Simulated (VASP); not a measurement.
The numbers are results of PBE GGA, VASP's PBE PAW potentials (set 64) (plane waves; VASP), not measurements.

Input for VASP

POSCAR:
```
K
1
   -2.6400000000     2.6400000000     2.6400000000
    2.6400000000    -2.6400000000     2.6400000000
    2.6400000000     2.6400000000    -2.6400000000
K
1
Direct
  0.0000000000   0.0000000000   0.0000000000
```

INCAR:
```
SYSTEM  =  K
PREC  =  Accurate; ENCUT  =  400; LREAL  =  F
LASPH  =  T
EDIFF  =  1E-6; NELM  =  100; ALGO  =  Normal
ISMEAR  =  1; SIGMA  =  0.1
GGA  =  PE
IBRION  =  2; NSW  =  60; ISIF  =  3
EDIFFG  =  -0.01
LWAVE  =  F; LCHARG  =  F
```

File KPOINTS:
```
Automatic mesh
0
Gamma
9 9 9
0 0 0
```

POTCAR, in this order: K_sv (PBE.64 set). Program: vasp_std.

Output

**OSZICAR**
```
       N       E                     dE             d eps       ncg     rms          rms(c)
DAV:   1     0.375815146415E+02    0.37582E+02   -0.32594E+03   560   0.700E+02
DAV:   2    -0.506935465182E-02   -0.37587E+02   -0.37524E+02   576   0.194E+02
DAV:   3    -0.103831092416E+01   -0.10332E+01   -0.10332E+01   928   0.289E+01
DAV:   4    -0.104950088374E+01   -0.11190E-01   -0.11190E-01   856   0.274E+00
DAV:   5    -0.104963818185E+01   -0.13730E-03   -0.13730E-03   992   0.196E-01    0.201E+00
DAV:   6    -0.104971616729E+01   -0.77985E-04   -0.13702E-03   912   0.274E-01    0.124E+00
DAV:   7    -0.105005029666E+01   -0.33413E-03   -0.29129E-03   864   0.388E-01    0.558E-02
DAV:   8    -0.105010980890E+01   -0.59512E-04   -0.14151E-04   824   0.161E-01    0.170E-02
DAV:   9    -0.105012095165E+01   -0.11143E-04   -0.14350E-05   888   0.290E-02    0.446E-03
DAV:  10    -0.105012060171E+01    0.34994E-06   -0.15929E-06   792   0.112E-02
   1 F= -.10501206E+01 E0= -.10499815E+01  d E =-.105012E+01
```

File OUTCAR:
```
------------------------ aborting loop because EDIFF is reached ----------------------------------------
  FORCE on cell =-STRESS in cart. coord.  units (eV):
  Direction    XX          YY          ZZ          XY          YZ          ZX
  --------------------------------------------------------------------------------------
  Total       -0.0014133     -0.0014133     -0.0014133     -0.0000000     -0.0000000      0.0000000
  in kB       -0.0307658     -0.0307658     -0.0307658     -0.0000000     -0.0000000      0.0000000
  external PRESSURE =      -0.0307658 kB  Pullay stress =       0.0000000 kB
  volume of cell :       73.60
      direct lattice vectors                 reciprocal lattice vectors
    -2.640000000  2.640000000  2.640000000     0.000000000  0.189393939  0.189393939
     2.640000000 -2.640000000  2.640000000     0.189393939  0.000000000  0.189393939
     2.640000000  2.640000000 -2.640000000     0.189393939  0.189393939  0.000000000
 POSITION                                       TOTAL-FORCE (eV/Angst)
 -----------------------------------------------------------------------------------
      0.00000      0.00000      0.00000         0.000000      0.000000     -0.000000
 -----------------------------------------------------------------------------------
    total drift:                                0.000000     -0.000000      0.000000
  FREE ENERGIE OF THE ION-ELECTRON SYSTEM (eV)
  ---------------------------------------------------
  free  energy   TOTEN  =        -1.0501206017 eV

  energy  without entropy=       -1.0497032520  energy(sigma->0) =       -1.04998149

 reached required accuracy - stopping structural energy minimisation
```
(Selected blocks of OUTCAR.)

### OUTCAR
```
 val. band max:       -0.1813244653   @ k =  -0.3333   0.4444   0.1111

 cond. band min:      -0.0721598697   @ k =   0.4444   0.0000   0.0000


 Fermi energy:        -0.1274207355

 k-point     1 :       0.0000    0.0000    0.0000
  band No.  band energies     occupation
      1     -32.2547      2.00000
      2     -15.7037      2.00000
      3     -15.7037      2.00000
      4     -15.7037      2.00000
      5      -2.2765      2.00000
      6       4.1724      0.00000
      7       4.1724      0.00000
      8       4.1724      0.00000

 k-point     2 :       0.1111    0.0000    0.0000
  band No.  band energies     occupation
      1     -32.2541      2.00000
      2     -15.7117      2.00000
      3     -15.7063      2.00000
      4     -15.7037      2.00000
      5      -2.1233      2.00000
      6       3.9176      0.00000
      7       3.9810      0.00000
      8       4.2944      0.00000

 k-point     3 :       0.2222    0.0000    0.0000
  band No.  band energies     occupation
      1     -32.2529      2.00000
      2     -15.7318      2.00000
      3     -15.7131      2.00000
      4     -15.7036      2.00000
      5      -1.6761      2.00000
      6       3.0667      0.00000
      7       3.5956      0.00000
      8       4.6535      0.00000

 k-point     4 :       0.3333    0.0000    0.0000
  band No.  band energies     occupation
      1     -32.2515      2.00000
      2     -15.7544      2.00000
      3     -15.7208      2.00000
      4     -15.7036      2.00000
      5      -0.9707      2.00000
      6       2.0345      0.00000
      7       3.2558      0.00000
      8       4.9195      0.00000

 k-point     5 :       0.4444    0.0000    0.0000
  band No.  band energies     occupation
      1     -32.2506      2.00000
      2     -15.7690      2.00000
      3     -15.7257      2.00000
      4     -15.7036      2.00000
      5      -0.0722      0.20477
      6       0.9830     -0.00000
      7       3.0682      0.00000
...
```

The compound is K in the bcc structure. The relaxation stopped at its first step, since the starting cell already met the force criterion at this level. K is a metal: the printed band maximum and minimum are only the mesh's levels on either side of the Fermi energy, not the edges of a gap.
